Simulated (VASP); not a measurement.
# BaLiCl3 (Pm-3m) in VASP: further runs

BaLiCl3 is run at these levels: LDA, PBE; tasks: vibrations by perturbation theory.

Program: VASP 6.6.1. These are calculated values, not measurements. Logs are shortened: lines on timing, memory, paths and dates and some standing lists are left out, and cuts for length are marked.

### Step 1. The cell of the first run

It takes space group Pm-3m (No. 221, cubic). Conventional cell: a = 4.710 Å, b = 4.710 Å, c = 4.710 Å, α = 90.00°, β = 90.00°, γ = 90.00°. Ba (site symmetry m-3m) has 12 Cl at 3.33 Å and 8 Li at 4.08 Å within 4.4 Å. Li (site symmetry m-3m) has 6 Cl at 2.36 Å within 3.1 Å. Within 3.1 Å of Cl (site symmetry 4/mmm) lie 2 Li at 2.36 Å.

### Step 2. Vibrations by perturbation theory, LDA

File INCAR:

```
ALGO = Normal
EDIFF = 1E-8
ENCUT = 520
GGA = CA
IBRION = 8
ISIF = 2
ISMEAR = 0
LASPH = T
LCHARG = F
LEPSILON = T
LREAL = F
LWAVE = F
NELM = 80
NSW = 1
PREC = Accurate
SIGMA = 0.01
```

File KPOINTS:

```
k-points
0
Gamma
  4 4 4
```

File POSCAR:

```
BaLiCl3
1.0
    4.7104598587      0.0000000000      0.0000000000
    0.0000000000      4.7104598587      0.0000000000
    0.0000000000      0.0000000000      4.7104598587
Ba Li Cl
1 1 3
Direct
    0.0000000000      0.0000000000      0.0000000000
    0.5000000000      0.5000000000      0.5000000000
    0.0000000000      0.5000000000      0.5000000000
    0.5000000000      0.5000000000      0.0000000000
    0.5000000000      0.0000000000      0.5000000000
```

Potentials or basis: VASP PAW LDA potentials, release 64 (Ba_sv, Li_sv, Cl).

On the command line:

```console
$ cat potpaw_LDA.64/Ba_sv/POTCAR potpaw_LDA.64/Li_sv/POTCAR potpaw_LDA.64/Cl/POTCAR > POTCAR
$ mpirun -np 1 vasp_std > vasp.out
```

OUTCAR:

```text
EDIFF = 1E-8
   ENCUT = 520
   GGA = CA
   IBRION = 8
   ISIF = 2
   ISMEAR = 0
   LASPH = T
   LEPSILON = T
   LREAL = F
   NELM = 80
   NSW = 1
   PREC = Accurate

 ion  position               nearest neighbor table
   1  0.000  0.000  0.000-   3 3.33   4 3.33   5 3.33   3 3.33   5 3.33   3 3.33   4 3.33   3 3.33
                             4 3.33   5 3.33   5 3.33   4 3.33
   2  0.500  0.500  0.500-   3 2.36   4 2.36   5 2.36   4 2.36   5 2.36   3 2.36
   3  0.000  0.500  0.500-   2 2.36   2 2.36   1 3.33   1 3.33   1 3.33   1 3.33
   4  0.500  0.500  0.000-   2 2.36   2 2.36   1 3.33   1 3.33   1 3.33   1 3.33
   5  0.500  0.000  0.500-   2 2.36   2 2.36   1 3.33   1 3.33   1 3.33   1 3.33

  LATTYP: Found a simple cubic cell.
 ALAT       =     4.7104598587

  Lattice vectors:

 A1 = (   4.7104598587,   0.0000000000,   0.0000000000)
 A2 = (   0.0000000000,   4.7104598587,   0.0000000000)
 A3 = (   0.0000000000,   0.0000000000,   4.7104598587)

Analysis of symmetry for initial positions (statically):
=====================================================================
 Subroutine PRICEL returns:
 Original cell was already a primitive cell.

 Routine SETGRP: Setting up the symmetry group for a
 simple cubic supercell.

 Subroutine GETGRP returns: Found 48 space group operations
 (whereof 48 operations were pure point group operations)
 out of a pool of 48 trial point group operations.

The static configuration has the point symmetry O_h .

[... 532 lines left out ...]
  x     0.00000     0.00000     0.00000     0.00000     0.00000     0.00000
  y     0.00000     0.00000     0.00000     0.00000     0.00000     0.00000
  z     0.00000     0.00000     0.00000     0.00000     0.00000     0.00000

 SECOND DERIVATIVES (NOT SYMMETRIZED)
 ------------------------------------
               1X          1Y          1Z          2X          2Y          2Z          3X          3Y          3Z          4X          4Y          4Z          5X          5Y          5Z
  1X    -1.042671   -0.000000    0.000000    0.225530    0.000000   -0.000000    0.064289    0.000000   -0.000000    0.376426   -0.000000    0.000000    0.376426    0.000000   -0.000000
  1Y    -0.000000   -1.042671    0.000000    0.000000    0.225530   -0.000000    0.000000    0.376426   -0.000000   -0.000000    0.376426    0.000000   -0.000000    0.064289   -0.000000
  1Z     0.000000    0.000000   -1.042671   -0.000000   -0.000000    0.225530    0.000000   -0.000000    0.376426   -0.000000   -0.000000    0.064289   -0.000000   -0.000000    0.376426
  2X     0.300116   -0.000000   -0.000000   -2.991194    0.000000   -0.000000    2.226832    0.000000   -0.000000    0.232123    0.000000   -0.000000    0.232123    0.000000    0.000000
  2Y    -0.000000    0.300116   -0.000000    0.000000   -2.991194   -0.000000    0.000000    0.232123    0.000000    0.000000    0.232123   -0.000000    0.000000    2.226832   -0.000000
  2Z    -0.000000   -0.000000    0.300116   -0.000000   -0.000000   -2.991194   -0.000000    0.000000    0.232123    0.000000    0.000000    2.226832    0.000000   -0.000000    0.232123
  3X     0.056415   -0.000000   -0.000000    2.557610    0.000000    0.000000   -6.106795   -0.000000   -0.000000    1.746385    0.000000    0.000000    1.746385    0.000000    0.000000
  3Y     0.000000    0.371234    0.000000    0.000000   -0.032060    0.000000    0.000000   -1.789410    0.000000    0.000000   -0.298603    0.000000    0.000000    1.748840    0.000000
  3Z     0.000000    0.000000    0.371234    0.000000    0.000000   -0.032060    0.000000    0.000000   -1.789410    0.000000    0.000000    1.748840    0.000000    0.000000   -0.298603
  4X     0.371234    0.000000    0.000000   -0.032060    0.000000    0.000000    1.748840    0.000000    0.000000   -1.789410    0.000000    0.000000   -0.298603    0.000000    0.000000
  4Y     0.000000    0.371234    0.000000    0.000000   -0.032060    0.000000    0.000000   -0.298603    0.000000    0.000000   -1.789410    0.000000    0.000000    1.748840    0.000000
  4Z    -0.000000   -0.000000    0.056415    0.000000    0.000000    2.557610   -0.000000    0.000000    1.746385   -0.000000   -0.000000   -6.106795    0.000000   -0.000000    1.746385
  5X     0.371234    0.000000    0.000000   -0.032060    0.000000    0.000000    1.748840    0.000000    0.000000   -0.298603    0.000000    0.000000   -1.789410    0.000000    0.000000
  5Y     0.000000    0.056415   -0.000000    0.000000    2.557610    0.000000    0.000000    1.746385   -0.000000    0.000000    1.746385   -0.000000   -0.000000   -6.106795   -0.000000
  5Z     0.000000    0.000000    0.371234    0.000000    0.000000   -0.032060    0.000000    0.000000   -0.298603    0.000000    0.000000    1.748840    0.000000    0.000000   -1.789410

 Eigenvectors and eigenvalues of the dynamical matrix
 ----------------------------------------------------

   1 f  =   11.039845 THz    69.365391 2PiTHz  368.249584 cm-1    45.657109 meV
             X         Y         Z           dx          dy          dz
      0.000000  0.000000  0.000000     0.013331    0.008033   -0.000000
      2.355230  2.355230  2.355230    -0.772120   -0.465253    0.000000
      0.000000  2.355230  2.355230     0.368036   -0.018242   -0.000000
      2.355230  2.355230  0.000000    -0.030274   -0.018242    0.000000
      2.355230  0.000000  2.355230    -0.030274    0.221766    0.000000
[... 105 lines left out ...]
  15 f/i=    0.153130 THz     0.962145 2PiTHz    5.107873 cm-1     0.633295 meV
             X         Y         Z           dx          dy          dz
      0.000000  0.000000  0.000000     0.338341    0.662744   -0.000299
      2.355230  2.355230  2.355230     0.069839    0.136801   -0.000062
      0.000000  2.355230  2.355230     0.162956    0.341632   -0.000154
      2.355230  2.355230  0.000000     0.174408    0.341632   -0.000144
      2.355230  0.000000  2.355230     0.174408    0.319199   -0.000154

--------------------------------------------------------------------------------------------------------

 MACROSCOPIC STATIC DIELECTRIC TENSOR IONIC CONTRIBUTION
 ------------------------------------------------------
          16.264446     0.000000     0.000000
           0.000000    16.264446     0.000000
           0.000000     0.000000    16.264446
 ------------------------------------------------------

 ELASTIC MODULI CONTR FROM IONIC RELAXATION (kBar)
 Direction    XX          YY          ZZ          XY          YZ          ZX
 --------------------------------------------------------------------------------
 XX           0.0000      0.0000      0.0000      0.0000      0.0000      0.0000
 YY           0.0000      0.0000      0.0000      0.0000      0.0000      0.0000
 ZZ           0.0000      0.0000      0.0000      0.0000      0.0000      0.0000
 XY           0.0000      0.0000      0.0000      0.0000      0.0000      0.0000
 YZ           0.0000      0.0000      0.0000      0.0000      0.0000      0.0000
 ZX           0.0000      0.0000      0.0000      0.0000      0.0000      0.0000
 --------------------------------------------------------------------------------

 PIEZOELECTRIC TENSOR IONIC CONTR  for field in x, y, z        (C/m^2)
          XX          YY          ZZ          XY          YZ          ZX
  --------------------------------------------------------------------------------
  x     0.00000     0.00000     0.00000     0.00000     0.00000     0.00000
  y     0.00000     0.00000     0.00000     0.00000     0.00000     0.00000
  z     0.00000     0.00000     0.00000     0.00000     0.00000     0.00000
```

OSZICAR:

```text
N       E                     dE             d eps       ncg     rms          rms(c)
DAV:   1     0.244918332815E+03    0.24492E+03   -0.16197E+04   420   0.152E+03
DAV:   2    -0.402542746280E+01   -0.24894E+03   -0.23954E+03   599   0.287E+02
DAV:   3    -0.221284491328E+02   -0.18103E+02   -0.18061E+02   644   0.800E+01
DAV:   4    -0.229217672612E+02   -0.79332E+00   -0.79282E+00   665   0.139E+01
[... 371 lines left out ...]
RMM:  14    -0.198955234018E+00   -0.22566E-07    0.28762E-07  2703   0.607E-04    0.268E-05
RMM:  15    -0.198955235672E+00   -0.16543E-08    0.11699E-06  2596   0.583E-04    0.583E-06
RMM:  16    -0.198955253103E+00   -0.17430E-07   -0.18531E-07  2525   0.572E-04    0.183E-05
RMM:  17    -0.198955270303E+00   -0.17201E-07    0.29957E-07  2506   0.565E-04    0.808E-06
RMM:  18    -0.198955260664E+00    0.96392E-08    0.56314E-08  2308   0.562E-04    0.428E-06
 Linear response finished
```

stdout:

```text
POSCAR found type information on POSCAR BaLiCl
 POSCAR found :  3 types and       5 ions
 scaLAPACK will be used
 LDA part: xc-table for (Slater(with rela. corr.)+CA(PZ))
 , standard interpolation
 POSCAR, INCAR and KPOINTS ok, starting setup
 FFT: planning ... GRIDC
 FFT: planning ... GRID_SOFT
 FFT: planning ... GRID
[... 33 lines left out ...]
 first order change of Fermi-energy   0.59952E-04
 force on displaced ion       2 direction 1 :  -2.991   0.000  -0.000
 Born effective charge ion    2 direction 1 :   1.082   0.000   0.000
 Linear response progress:
 first order change of Fermi-energy  -0.24399E-04
 force on displaced ion       3 direction 1 :  -6.107  -0.000   0.000
 Born effective charge ion    3 direction 1 :  -1.224   0.000   0.000
 Linear response progress:
 first order change of Fermi-energy   0.19526E-03
 force on displaced ion       3 direction 2 :   0.000  -1.789   0.000
 Born effective charge ion    3 direction 2 :   0.000  -1.401   0.000
 Born effective charges drift removed
 Linear response finished
```

It took 9.3 min on 1 thread of Intel Xeon Platinum 8488C (Sapphire Rapids), shared host; peak memory 0.33 GiB.

Results:

| Item | Value |
| --- | --- |
| Electronic dielectric tensor (diagonal) | 3.71 |
| Born charges (mean of the diagonal) | Ba +2.91; Li +1.11; Cl -1.34 e |
| Highest phonon frequency at Γ, LO-TO splitting left out | 368 cm⁻¹ |

Phonon frequencies in cm⁻¹ (negative: imaginary):
```tsv
q point	frequencies
(0.000, 0.000, 0.000)	-5 -5 -5 68 68 68 107 107 107 202 202 202 368 368 368
```

Electronic dielectric tensor:
```
3.71 0.00 0.00
0.00 3.71 0.00
0.00 0.00 3.71
```

Born effective charge tensors (e):
atom 1, Ba
```
2.91 0.00 0.00
0.00 2.91 0.00
0.00 0.00 2.91
```
atom 2, Li
```
1.11 0.00 0.00
0.00 1.11 0.00
0.00 0.00 1.11
```
atom 3, Cl
```
-1.22  0.00  0.00
 0.00 -1.40  0.00
 0.00  0.00 -1.40
```
atom 4, Cl
```
-1.40  0.00  0.00
 0.00 -1.40  0.00
 0.00  0.00 -1.22
```
atom 5, Cl
```
-1.40  0.00  0.00
 0.00 -1.22  0.00
 0.00  0.00 -1.40
```

Caveat: spin-orbit coupling is left out, which moves the levels of the heavy elements.

(Continued in part 2 of 2.)
